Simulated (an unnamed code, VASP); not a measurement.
# Cross-check of TiAu (Au-Ti-Ti-Au stack, (111) layers) between VASP and the unnamed code, part 3 of 3

Wanted: the spread between two codes on one cell, functional and k mesh. The cell is taken from a series of runs on this material, whose earlier steps may have relaxed, scaled, displaced or heated it; both programs get it as it stands.

VASP 6.6.1 and the unnamed code.

So far: Set-up; the unnamed code: zone-centre phonons, LDA; VASP: zone-centre phonons, LDA.

## (3) VASP: zone-centre phonons, LDA (continued)

Level of this step: LDA; plane waves and PAW (Au, Ti_sv) (VASP).

Numbers of over 12 decimals in the logs are rounded to 6 here.

From OUTCAR (step 3):

```text
ion  position               nearest neighbor table
   1  0.000  0.000  0.155-   3 2.70   3 2.70   3 2.70
   2  0.000  0.000  0.321-   4 2.70   4 2.70   4 2.70
   3  0.333  0.667  0.211-   4 2.69   4 2.69   4 2.69   1 2.70   1 2.70   1 2.70
   4  0.667  0.333  0.266-   3 2.69   3 2.69   3 2.69   2 2.70   2 2.70   2 2.70

  LATTYP: Found a hexagonal cell.
 ALAT       =     2.9172558984
 C/A-ratio  =    13.0663961671

 Subroutine GETGRP returns: Found 12 space group operations
 (whereof  6 operations were pure point group operations)

The static configuration has the point symmetry C_3v.
 The point group associated with its full space group is D_3d.

 Found      7 irreducible k-points:

   k-points           NKPTS =      7   k-points in BZ     NKDIM =      7   number of bands    NBANDS=     29

   dimension x,y,z NGX =    24 NGY =   24 NGZ =  280
   dimension x,y,z NGXF=    48 NGYF=   48 NGZF=  560

   ENCUT  =  500.0 eV  36.75 Ry    6.06 a.u.   5.32  5.32 69.50*2*pi/ulx,y,z

   NELECT =      46.0000    total number of electrons

 k-points in reciprocal lattice and weights: Automatic mesh
   0.00000000  0.00000000  0.00000000       0.028
   0.16666667 -0.00000000  0.00000000       0.167
   0.33333333  0.00000000  0.00000000       0.167
   0.50000000  0.00000000  0.00000000       0.083
   0.16666667  0.16666667  0.00000000       0.167
   0.33333333  0.16666667  0.00000000       0.333
   0.33333333  0.33333333  0.00000000       0.056

 average (electrostatic) potential at core
       1 -75.2266       2 -75.2266       3 -82.0362       4 -82.0362

  Total        0.5267108      0.5267108      0.0134055      0.0000000     -0.0000000      0.0000000
  in kB        3.0038121      3.0038121      0.0764508      0.0000000     -0.0000000      0.0000000
  external PRESSURE =       2.0280250 kB  Pullay stress =       0.0000000 kB

  energy-cutoff  :      500.00
  volume of cell :      280.94
      direct lattice vectors                 reciprocal lattice vectors
     2.917255898  0.000002881  0.000000000     0.342787697  0.197909020  0.000000000
    -1.458630445  2.526416277  0.000000000    -0.000000391  0.395817364  0.000000000
     0.000000000  0.000000000 38.118021289     0.000000000  0.000000000  0.026234310

 POSITION                                       TOTAL-FORCE (eV/Angst)
 -----------------------------------------------------------------------------------
      0.00000      0.00000      5.92503         0.000000     -0.000000      0.023055
      0.00000      0.00000     12.23398        -0.000000      0.000000     -0.023055
     -0.00000      1.68428      8.03381         0.000000      0.000000     -0.097384
      1.45863      0.84214     10.12520        -0.000000      0.000000      0.097384
 -----------------------------------------------------------------------------------
    total drift:                                0.000000      0.000000     -0.000020

 Eigenvectors and eigenvalues of the dynamical matrix
 ----------------------------------------------------

   1 f  =   10.031060 THz    63.027008 2PiTHz  334.600142 cm-1    41.485112 meV
             X         Y         Z           dx          dy          dz
      0.000000  0.000000  5.925027     0.000000   -0.000000    0.085674
      0.000000  0.000000 12.233983    -0.000000    0.000000   -0.085674
     -0.000002  1.684278  8.033809    -0.000000   -0.000000   -0.701897
      1.458627  0.842141 10.125201     0.000000   -0.000000    0.701897

   2 f  =    6.103907 THz    38.351982 2PiTHz  203.604437 cm-1    25.243722 meV
             X         Y         Z           dx          dy          dz
      0.000000  0.000000  5.925027     0.000000   -0.000000    0.312053
      0.000000  0.000000 12.233983    -0.000000    0.000000    0.312053
     -0.000002  1.684278  8.033809    -0.000000    0.000000   -0.634526
      1.458627  0.842141 10.125201     0.000000   -0.000000   -0.634526

   3 f  =    5.167637 THz    32.469219 2PiTHz  172.373806 cm-1    21.371619 meV
             X         Y         Z           dx          dy          dz
      0.000000  0.000000  5.925027    -0.083429   -0.076700   -0.000000
      0.000000  0.000000 12.233983     0.083429    0.076700   -0.000000
     -0.000002  1.684278  8.033809     0.513825    0.472377   -0.000000
      1.458627  0.842141 10.125201    -0.513825   -0.472377   -0.000000

   4 f  =    5.167637 THz    32.469219 2PiTHz  172.373806 cm-1    21.371619 meV
             X         Y         Z           dx          dy          dz
      0.000000  0.000000  5.925027    -0.076700    0.083429    0.000000
      0.000000  0.000000 12.233983     0.076700   -0.083429   -0.000000
     -0.000002  1.684278  8.033809     0.472377   -0.513825   -0.000000
      1.458627  0.842141 10.125201    -0.472377    0.513825   -0.000000

   5 f  =    2.993620 THz    18.809468 2PiTHz   99.856406 cm-1    12.380611 meV
             X         Y         Z           dx          dy          dz
      0.000000  0.000000  5.925027     0.231116    0.212473    0.000000
      0.000000  0.000000 12.233983     0.231116    0.212473   -0.000000
     -0.000002  1.684278  8.033809    -0.466435   -0.428811    0.000000
      1.458627  0.842141 10.125201    -0.466435   -0.428811   -0.000000

   6 f  =    2.993620 THz    18.809468 2PiTHz   99.856406 cm-1    12.380611 meV
             X         Y         Z           dx          dy          dz
      0.000000  0.000000  5.925027     0.212473   -0.231116    0.000000
      0.000000  0.000000 12.233983     0.212473   -0.231116   -0.000000
     -0.000002  1.684278  8.033809    -0.428811    0.466435   -0.000000
      1.458627  0.842141 10.125201    -0.428811    0.466435   -0.000000

   7 f  =    2.295536 THz    14.423280 2PiTHz   76.570847 cm-1     9.493571 meV
             X         Y         Z           dx          dy          dz
      0.000000  0.000000  5.925027     0.000000   -0.000000   -0.701897
      0.000000  0.000000 12.233983     0.000000   -0.000000    0.701897
     -0.000002  1.684278  8.033809    -0.000000    0.000000   -0.085674
      1.458627  0.842141 10.125201    -0.000000    0.000000    0.085674

   8 f  =    1.113842 THz     6.998478 2PiTHz   37.153781 cm-1     4.606480 meV
             X         Y         Z           dx          dy          dz
      0.000000  0.000000  5.925027     0.513820    0.472383   -0.000000
      0.000000  0.000000 12.233983    -0.513820   -0.472383   -0.000000
     -0.000002  1.684278  8.033809     0.083429    0.076700   -0.000000
      1.458627  0.842141 10.125201    -0.083429   -0.076700   -0.000000

   9 f  =    1.113842 THz     6.998478 2PiTHz   37.153781 cm-1     4.606480 meV
             X         Y         Z           dx          dy          dz
      0.000000  0.000000  5.925027     0.472383   -0.513820   -0.000000
      0.000000  0.000000 12.233983    -0.472383    0.513820   -0.000000
     -0.000002  1.684278  8.033809     0.076700   -0.083429   -0.000000
      1.458627  0.842141 10.125201    -0.076700    0.083429   -0.000000

  10 f/i=    0.005908 THz     0.037123 2PiTHz    0.197081 cm-1     0.024435 meV
             X         Y         Z           dx          dy          dz
      0.000000  0.000000  5.925027     0.250458    0.581989   -0.000000
      0.000000  0.000000 12.233983     0.250458    0.581989   -0.000000
     -0.000002  1.684278  8.033809     0.124101    0.288373   -0.000000
      1.458627  0.842141 10.125201     0.124101    0.288373   -0.000000

  11 f/i=    0.005908 THz     0.037123 2PiTHz    0.197081 cm-1     0.024435 meV
             X         Y         Z           dx          dy          dz
      0.000000  0.000000  5.925027    -0.581989    0.250458   -0.000000
      0.000000  0.000000 12.233983    -0.581989    0.250458   -0.000000
     -0.000002  1.684278  8.033809    -0.288373    0.124101   -0.000000
      1.458627  0.842141 10.125201    -0.288373    0.124101   -0.000000

  12 f/i=    0.006144 THz     0.038605 2PiTHz    0.204950 cm-1     0.025411 meV
             X         Y         Z           dx          dy          dz
      0.000000  0.000000  5.925027    -0.000000    0.000000    0.634526
      0.000000  0.000000 12.233983    -0.000000    0.000000    0.634526
     -0.000002  1.684278  8.033809    -0.000000    0.000000    0.312053
      1.458627  0.842141 10.125201    -0.000000    0.000000    0.312053

 ELASTIC MODULI CONTR FROM IONIC RELAXATION (kBar)
 Direction    XX          YY          ZZ          XY          YZ          ZX
 --------------------------------------------------------------------------------
 XX        -194.4667    -67.9091   -223.8993     -0.0000     57.4668     -0.0002
 YY         -67.9091   -194.4667   -223.8993     -0.0000    -57.4668      0.0002
 ZZ        -223.8993   -223.8993   -511.7697     -0.0000      0.0000     -0.0000
 XY          -0.0000     -0.0000     -0.0000    -63.2788      0.0002     64.9153
 YZ          57.4668    -57.4668      0.0000      0.0002    -60.0972     -0.0000
 ZX          -0.0002      0.0002     -0.0000     64.9153     -0.0000    -66.6862
 --------------------------------------------------------------------------------
```

## (4) Differences

Known differences besides the potentials themselves: the unnamed code cuts the interaction across the vacuum, VASP repeats the sheet without a dipole correction; VASP's run holds the zone centre alone; the data sets hold 62 valence electrons in the unnamed code (on its PAW soft_1 files) and 46 in VASP; the cutoff is 420 eV in the unnamed code and 500 eV in VASP; VASP's log shows a relativistic correction to its local exchange, the unnamed code's none. Total energies have different zeros and are not compared.

Both answers:

```tsv
quantity	unnamed code	VASP	difference
optical mode 1 to 2 (cm⁻¹)	37.1	37.2	-0.1
optical mode 3 (cm⁻¹)	76.5	76.6	-0.16 %
optical mode 4 to 5 (cm⁻¹)	99.8	99.9	-0.01 %
optical mode 6 to 7 (cm⁻¹)	173.5	172.4	+0.66 %
optical mode 8 (cm⁻¹)	199.7	203.6	-1.90 %
optical mode 9 (cm⁻¹)	333.6	334.6	-0.29 %
```

Modes are paired by rising frequency, not by their patterns, so a pair may set unlike modes beside each other; they are those without the splitting of longitudinal modes. Where the cell holds vacuum, a pressure given here is an average over it and none of the material.

## (5) What came out

- r.m.s. difference of the optical zone-centre modes, each program's sorted by frequency (zone-centre phonons, LDA): 1.4 cm⁻¹
- difference in optical mode 8 (zone-centre phonons, LDA): -1.9 %

In words: The r.m.s. difference of the optical zone-centre modes, each program's sorted by frequency is 1.4 cm⁻¹ (zone-centre phonons, LDA). The data sets hold unlike numbers of valence electrons (62 in the unnamed code and 46 in VASP), so part of the differences may come from the potentials. Among the rows given in per cent, the largest difference of the zone-centre phonons, LDA pair is in optical mode 8, -1.9 %. Such differences can come from data sets, numerical settings and the points named under the comparisons, not from the functional's error against experiment.

Measured cost of the runs behind these results (DFPT phonons, LDA, TiAu, 4 atoms, k-mesh 6×6×1), on shared hosts:

| program | cutoff | q-mesh | hardware | wall time |
| --- | --- | --- | --- | --- |
| VASP | 500 eV | – | 2 MPI ranks of Intel Xeon Platinum 8259CL at 2.50GHz (Skylake/Cascade Lake) | not given |
| unnamed code | 420 eV | 2×2×1 | 4 threads of Arm Neoverse V1 | 2.8 min |

[Lines on the potential files, build, host, timing and source positions are cut from VASP's logs without a mark.]

[Logs are printed without paths, hosts, clocks, repeated set-up lines and the standing remarks that a program may print on its own settings, such as how far it seeks lower states.]

[Hosts, paths, dates, database ids (printed as entryN), source tags and the programs' standing remarks are cut or masked in the printed files.]

[VASP runs that did not converge can be left out without a line of their own.]
